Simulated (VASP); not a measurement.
# RbLuS2 (R-3m) in VASP: single point with r2SCAN

Aim: the single point of RbLuS2 with r2SCAN.

Program: VASP 6.6.1. These are calculated values, not measurements. Logs are shortened: lines on timing, memory, paths and dates and some standing lists are left out, and cuts for length are marked.

## 1. The cell of the first run

It takes space group R-3m (No. 166, trigonal). The conventional cell has a = 4.077 Å, b = 4.077 Å, c = 23.316 Å, α = 90.00°, β = 90.00°, γ = 120.00°. S (site symmetry 3m) has 3 Lu at 2.80 Å and 3 Rb at 3.34 Å and 3 S at 3.84 Å within 3.9 Å. Lu (site symmetry -3m) has 6 S at 2.80 Å within 3.7 Å. Rb (site symmetry -3m) has 6 S at 3.34 Å and 6 Rb at 4.08 Å and 6 Lu at 4.54 Å within 4.6 Å.

## 2. Single point, r2SCAN

Input file POSCAR:

```
RbLuS2
1.0
    4.0772190000      0.0000000000      0.0000000000
   -2.0386090000      3.5309800000      0.0000000000
    0.0000000000     -2.3539830000      7.7718640000
S Lu Rb
2 1 1
Direct
    0.2317900000      0.4635800000      0.6953700000
    0.7682100000      0.5364200000      0.3046300000
    0.5000000000      0.0000000000      0.5000000000
    0.0000000000      0.0000000000      0.0000000000
```

Input file INCAR.step1:

```
PREC = Accurate
ENCUT = 520
ISMEAR = -1
SIGMA = 0.1
LREAL = F
LASPH = T
NELM = 100
NBANDS = 31
GGA = PE
ALGO = Normal
EDIFF = 1E-4
LWAVE = T
LCHARG = F
```

Input file INCAR.step2:

```
PREC = Accurate
ENCUT = 520
EDIFF = 1E-6
ISMEAR = -1
SIGMA = 0.1
LREAL = F
LASPH = T
NELM = 100
ALGO = Normal
ISIF = 2
LWAVE = F
LCHARG = F
METAGGA = R2SCAN
LMIXTAU = T
NBANDS = 31
ISTART = 1
```

Input file KPOINTS:

```
regular mesh
0
Gamma
  8 8 8
```

Potentials or basis: VASP PAW PBE potentials, release 64 (S, Lu, Rb_sv).

Command:

```sh
$ cat potpaw_PBE.64/S/POTCAR potpaw_PBE.64/Lu/POTCAR potpaw_PBE.64/Rb_sv/POTCAR > POTCAR
$ cp INCAR.step1 INCAR
$ mpirun -np 1 vasp_std > vasp.out
$ cp INCAR.step2 INCAR
$ mpirun -np 1 vasp_std > vasp.out
```

OUTCAR:

```text
PREC = Accurate
   ENCUT = 520
   EDIFF = 1E-6
   ISMEAR = -1
   LREAL = F
   LASPH = T
   NELM = 100
   ISIF = 2
   METAGGA = R2SCAN
   ISTART = 1

 ion  position               nearest neighbor table
   1  0.232  0.464  0.695-   3 2.80   3 2.80   3 2.80   4 3.34   4 3.34   4 3.34
   2  0.768  0.536  0.305-   3 2.80   3 2.80   3 2.80   4 3.34   4 3.34   4 3.34
   3  0.500  0.000  0.500-   1 2.80   2 2.80   1 2.80   2 2.80   1 2.80   2 2.80   4 4.54   4 4.54
                             4 4.54   4 4.54   4 4.54   4 4.54
   4  0.000  0.000  0.000-   2 3.34   1 3.34   2 3.34   1 3.34   1 3.34   2 3.34   3 4.54   3 4.54
                             3 4.54   3 4.54   3 4.54   3 4.54

  LATTYP: Found a trigonal (rhomboedric) cell.
 ALAT       =     8.1205360660
 COS(alpha) =     0.8739538566

  Lattice vectors:

 A1 = (   0.0000000000,  -2.3539830000,   7.7718640000)
 A2 = (   2.0386100000,   1.1769970000,   7.7718640000)
 A3 = (  -2.0386090000,   1.1769970000,   7.7718640000)

Analysis of symmetry for initial positions (statically):
=====================================================================
 Subroutine PRICEL returns:
 Original cell was already a primitive cell.

 Routine SETGRP: Setting up the symmetry group for a
 trigonal (rhombohedral) supercell.

 Subroutine GETGRP returns: Found 12 space group operations
 (whereof 12 operations were pure point group operations)
 out of a pool of 12 trial point group operations.

The static configuration has the point symmetry D_3d.

Analysis of symmetry for dynamics (positions and initial velocities):
=====================================================================
 Subroutine PRICEL returns:
 Original cell was already a primitive cell.

 Routine SETGRP: Setting up the symmetry group for a
 trigonal (rhombohedral) supercell.

 Subroutine GETGRP returns: Found 12 space group operations
 (whereof 12 operations were pure point group operations)
 out of a pool of 12 trial point group operations.

The dynamic configuration has the point symmetry D_3d.

 Subroutine INISYM returns: Found 12 space group operations
 (whereof 12 operations are pure point group operations),
 and found     1 'primitive' translations

----------------------------------------------------------------------------------------

                                     Primitive cell

  volume of cell :     111.8883

  direct lattice vectors                    reciprocal lattice vectors
     4.077219000  0.000000000  0.000000000     0.245265216  0.141603713  0.042889676
    -2.038609000  3.530980000  0.000000000     0.000000000  0.283207495  0.085779374
     0.000000000 -2.353983000  7.771864000     0.000000000  0.000000000  0.128669261

  length of vectors
     4.077219000  4.077222880  8.120536066     0.286437012  0.295913139  0.128669261

  position of ions in fractional coordinates (direct lattice)
     0.231790000  0.463580000  0.695370000
     0.768210000  0.536420000  0.304630000
     0.500000000  0.000000000  0.500000000
     0.000000000  0.000000000  0.000000000

  ion indices of the primitive-cell ions
   primitive index   ion index
                 1           1
                 2           2
                 3           3
                 4           4

----------------------------------------------------------------------------------------

 KPOINTS: regular mesh

Automatic generation of k-mesh.
 Grid dimensions read from file:
 generate k-points for:    8    8    8

 Generating k-lattice:

  Cartesian coordinates                     Fractional coordinates (reciprocal lattice)
     0.030658152  0.017700464  0.005361210     0.125000000  0.000000000  0.000000000
     0.000000000  0.035400937  0.010722422     0.000000000  0.125000000  0.000000000
     0.000000000  0.000000000  0.016083658     0.000000000  0.000000000  0.125000000

  Length of vectors
     0.035804627  0.036989142  0.016083658

  Shift w.r.t. Gamma in fractional coordinates (k-lattice)
     0.000000000  0.000000000  0.000000000

 Subroutine IBZKPT returns following result:
 ===========================================

 Found     65 irreducible k-points:

 Following reciprocal coordinates:
            Coordinates               Weight
  0.000000  0.000000  0.000000      1.000000
  0.125000 -0.000000 -0.000000      6.000000
  0.250000 -0.000000 -0.000000      6.000000
  0.375000 -0.000000 -0.000000      6.000000
  0.500000 -0.000000 -0.000000      3.000000
  0.000000  0.125000  0.000000      6.000000
[... 16 lines left out ...]
  0.125000 -0.000000  0.125000      6.000000
  0.250000 -0.000000  0.125000      6.000000
 [... further k-points ...]
   k-points           NKPTS =     65   k-points in BZ     NKDIM =     65   number of bands    NBANDS=     31
   number of dos      NEDOS =    301   number of ions     NIONS =      4
   total plane-waves  NPLWV =  54000
   dimension x,y,z NGX =    30 NGY =   30 NGZ =   60
   dimension x,y,z NGXF=    60 NGYF=   60 NGZF=  120
   ions per type =               2   1   1
   NGX,Y,Z   is equivalent  to a cutoff of  12.23, 12.23, 12.28 a.u.
   NGXF,Y,Z  is equivalent  to a cutoff of  24.46, 24.46, 24.57 a.u.
 SYSTEM =  unknown system
   PREC   = accura    normal or accurate (medium, high low for compatibility)
   ISTART =      1    job   : 0-new  1-cont  2-samecut
   ICHARG =      0    charge: 1-file 2-atom 10-const
   ISPIN  =      1    spin polarized calculation?
   LNONCOLLINEAR =      F non collinear calculations
   LSORBIT =      F    spin-orbit coupling
   LASPH  =      T    aspherical Exc in radial PAW
   ENCUT  =  520.0 eV  38.22 Ry    6.18 a.u.   7.58  7.58 15.10*2*pi/ulx,y,z
   NELM   =    100;   NELMIN=  2; NELMDL=  0     # of ELM steps
   EDIFF  = 0.1E-05   stopping-criterion for ELM
   LREAL  =      F    real-space projection
   EDIFFG = 0.1E-04   stopping-criterion for IOM
   NSW    =      0    number of steps for IOM
   IBRION =     -1    ionic relax: 0-MD 1-quasi-New 2-CG
   NFREE  =      0    steps in history (QN), initial steepest desc. (CG)
   ISIF   =      2    stress and relaxation
   ISYM   =      2    0-nonsym 1-usesym 2-fastsym
   POTIM  = 0.5000    time-step for ionic-motion
   TEBEG  =    0.0;   TEEND  =   0.0 temperature during run
   PSTRESS=    0.0 pullay stress
   NELECT =      46.0000    total number of electrons
   NUPDOWN=      -1.0000    fix difference up-down
   EMIN   =  10.00;   EMAX   =-10.00  energy-range for DOS
   EFERMI =   0.00;   METHOD = LEGACY
   ISMEAR =    -1;   SIGMA  =   0.10  broadening in eV -4-tet -1-fermi 0-gaus
   EFERMI_NEDOS =   21; number of points for ismear=-14 and -15
   IALGO  =     38    algorithm
   IMIX   =      4    mixing-type and parameters
     AMIX     =   0.40;   BMIX     =  1.00
     AMIX_MAG =   1.60;   BMIX_MAG =  1.00
  volume/ion in A,a.u.               =      27.97       188.76
  Fermi-wavevector in a.u.,A,eV,Ry     =   1.217305  2.300372 20.161529  1.481831
  Thomas-Fermi vector in A             =   2.352629
   LORBIT       =      0    0 simple, 1 ext, 2 COOP (PROOUT), +10 PAW based schemes
   METAGGA = R2SCAN    functional components
   LHFCALC =     F    Hartree Fock is set to
   AEXX    =    0.0000 exact exchange contribution
   IVDW    =     0    specifies the selected vdW correction
   LEPSILON=     F    determine dielectric tensor
   LRPA    =     F    only Hartree local field effects (RPA)
 non-spin polarized calculation
  energy-cutoff  :      520.00
  volume of cell :      111.89
 maximum number of plane-waves:      3037
   NGX = 15   NGY = 15   NGZ = 31

 number of electron      45.9999995 magnetization

 Free energy of the ion-electron system (eV)
  ---------------------------------------------------
  ext. energy  EPLUGINS =         0.00000000
  ---------------------------------------------------
  free energy    TOTEN  =       -76.30137891 eV

  energy without entropy =      -76.30137872  energy(sigma->0) =      -76.30137881

 E-fermi :   2.4988     XC(G=0):  -9.4724

 val. band max:        1.0782916135   @ k =   0.0000   0.0000   0.0000
 cond. band min:       3.8588653428   @ k =   0.0000   0.5000   0.0000
 fundamental gap:      2.7805737294
 Fermi energy:         2.4987765234

 k-point     1 :       0.0000    0.0000    0.0000
  band No.  band energies     occupation
      1     -55.8352      2.00000
      2     -25.8497      2.00000
      3     -25.7575      2.00000
      4     -25.7573      2.00000
      5     -25.7115      2.00000
      6     -10.7677      2.00000
[... 23 lines left out ...]
     30       7.0702      0.00000
     31       7.8556      0.00000

 k-point     2 :       0.1250   -0.0000   -0.0000
  band No.  band energies     occupation
      1     -55.8350      2.00000
      2     -25.8472      2.00000
      3     -25.7696      2.00000
      4     -25.7602      2.00000
      5     -25.7046      2.00000
      6     -10.7005      2.00000
[... 23 lines left out ...]
     30       7.7308      0.00000
     31       8.1364      0.00000

 k-point     3 :       0.2500   -0.0000   -0.0000
  band No.  band energies     occupation
      1     -55.8343      2.00000
      2     -25.8413      2.00000
      3     -25.7988      2.00000
      4     -25.7667      2.00000
      5     -25.6880      2.00000
      6     -10.5289      2.00000
[... 23 lines left out ...]
     30       7.4453      0.00000
     31       8.3890      0.00000

 k-point     4 :       0.3750   -0.0000   -0.0000
  band No.  band energies     occupation
      1     -55.8337      2.00000
      2     -25.8363      2.00000
      3     -25.8266      2.00000
      4     -25.7731      2.00000
      5     -25.6713      2.00000
      6     -10.4397      2.00000
[... 635 lines left out ...]
     30       7.1304      0.00000
     31       7.8716      0.00000

 k-point    23 :       0.1250   -0.0000    0.1250
  band No.  band energies     occupation
      1     -55.8350      2.00000
      2     -25.8475      2.00000
      3     -25.7696      2.00000
      4     -25.7602      2.00000
      5     -25.7043      2.00000
      6     -10.7672      2.00000
[... 23 lines left out ...]
     30       7.8207      0.00000
     31       8.1569      0.00000

 k-point    24 :       0.2500   -0.0000    0.1250
  band No.  band energies     occupation
      1     -55.8343      2.00000
      2     -25.8415      2.00000
      3     -25.7987      2.00000
      4     -25.7667      2.00000
      5     -25.6878      2.00000
      6     -10.5480      2.00000
[... 23 lines left out ...]
     30       7.5045      0.00000
     31       8.0793      0.00000

 [... further k-points ...]
[... 5 lines left out ...]
  --------------------------------------------------------------------------------------
  -------------------------------------------------------------------------------------
  Total       -2.7215264     -2.7215337     -2.7216285     -0.0000004     -0.0000013     -0.0000001
  in kB      -38.9707387    -38.9708440    -38.9722007     -0.0000055     -0.0000184     -0.0000017
  external PRESSURE =     -38.9712611 kB  Pullay stress =       0.0000000 kB

 VOLUME and BASIS-vectors are now :
 -----------------------------------------------------------------------------
  energy-cutoff  :      520.00
  volume of cell :      111.89
      direct lattice vectors                 reciprocal lattice vectors
     4.077219000  0.000000000  0.000000000     0.245265216  0.141603713  0.042889676
    -2.038609000  3.530980000  0.000000000     0.000000000  0.283207495  0.085779374
     0.000000000 -2.353983000  7.771864000     0.000000000  0.000000000  0.128669261

 POSITION                                       TOTAL-FORCE (eV/Angst)
 -----------------------------------------------------------------------------------
      0.00000      0.00000      5.40432        -0.000000     -0.000000     -0.688946
      2.03861      1.17699      2.36754         0.000000      0.000000      0.688946
      2.03861     -1.17699      3.88593         0.000000      0.000000      0.000000
      0.00000      0.00000      0.00000        -0.000000      0.000000      0.000000
 -----------------------------------------------------------------------------------
    total drift:                                0.000000     -0.000000      0.000000

  FREE ENERGIE OF THE ION-ELECTRON SYSTEM (eV)
  ---------------------------------------------------
  free  energy   TOTEN  =       -76.3013789087 eV

  energy  without entropy=      -76.3013787174  energy(sigma->0) =      -76.30137881
```

Run time: 12 min. Hardware: 1 thread of Intel Xeon Platinum 8259CL at 2.50GHz (Skylake/Cascade Lake), shared host; peak memory 0.41 GiB.

Results:

| Quantity | Value |
| --- | --- |
| Free energy | -76.3014 eV |
| Pressure | -3.9 GPa |
| Largest force | 0.689 eV/Å |
| Band gap on the k mesh | 2.78 eV (least direct gap 3.54 eV) |

Forces in eV/Å, atoms in the order of the input:
```
S    0.000  0.000 -0.689
S    0.000  0.000  0.689
Lu   0.000  0.000  0.000
Rb   0.000  0.000  0.000
```

Caveat: the cell stands under tension; the PAW data sets were made with another functional, which shifts forces and pressure a little; spin-orbit coupling is left out, which moves the levels of the heavy elements. A k mesh can miss the band edges.
